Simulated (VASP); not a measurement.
A convergence study with VASP on InP (zinc blende): a few settings are varied, all else stays as given below, so the limit is that of these other settings. The cell's lengths are 1 % over those of the tabulated start and one atom is moved, so it is off equilibrium.

```yaml
crystal:
  lattice:
    - [0.00000, 2.96435, 2.96435]
    - [2.96435, 0.00000, 2.96435]
    - [2.96435, 2.96435, 0.00000]
  atoms:
    - { symbol: In, position: [0.00000, 0.00000, 0.00000] }
    - { symbol: P, position: [0.23978, 0.26022, 0.26022] }
```

Level of theory: PBE GGA, VASP's PBE PAW potentials (set 64) (plane waves; VASP 6.6.1). The last row used: 900 eV cut-off, 7×7×7 Γ-centred mesh, Gaussian smearing of 0.050 eV, potentials In_d P_h.

Unless said otherwise, spin-orbit coupling is left out, though it shifts the bands of the heavy elements here. Gaps are read on the run's mesh, which can miss a band edge. Energies of different potentials or hybrids have different zeros.

| setting | E (eV/atom) | pressure (GPa) | gap on the mesh (eV) | plane waves |
|---|---|---|---|---|
| ENCUT = 300, POTCAR In_d P | -4.1924 | 0.67 | 0.418 | 630 |
| ENCUT = 400, POTCAR In_d P | -4.1936 | 0.97 | 0.421 | 958 |
| ENCUT = 520, POTCAR In_d P | -4.1936 | 0.98 | 0.421 | 1418 |
| ENCUT = 700, POTCAR In_d P | -4.1937 | 1.02 | 0.421 | 2213 |
| ENCUT = 900, POTCAR In_d P | -4.1936 | 1.02 | 0.421 | 3218 |
| ENCUT = 300, POTCAR In P | -4.1546 | 2.42 | 0.470 | 630 |
| ENCUT = 400, POTCAR In P | -4.1554 | 2.49 | 0.471 | 958 |
| ENCUT = 520, POTCAR In P | -4.1554 | 2.48 | 0.471 | 1418 |
| ENCUT = 700, POTCAR In P | -4.1556 | 2.49 | 0.471 | 2213 |
| ENCUT = 900, POTCAR In P | -4.1556 | 2.49 | 0.471 | 3218 |
| ENCUT = 300, POTCAR In_d P_h | -4.1917 | 0.75 | 0.419 | 630 |
| ENCUT = 400, POTCAR In_d P_h | -4.1935 | 0.94 | 0.422 | 958 |
| ENCUT = 520, POTCAR In_d P_h | -4.1941 | 0.97 | 0.421 | 1418 |
| ENCUT = 700, POTCAR In_d P_h | -4.1945 | 1.03 | 0.421 | 2213 |
| ENCUT = 900, POTCAR In_d P_h | -4.1944 | 1.02 | 0.420 | 3218 |

Left out are rungs that failed or repeat a setting and relaxations that didn't move; long series are thinned to 24 rows.

The compound is InP in the zinc blende structure. The cell was not relaxed at this level, it is distorted from the ideal structure.
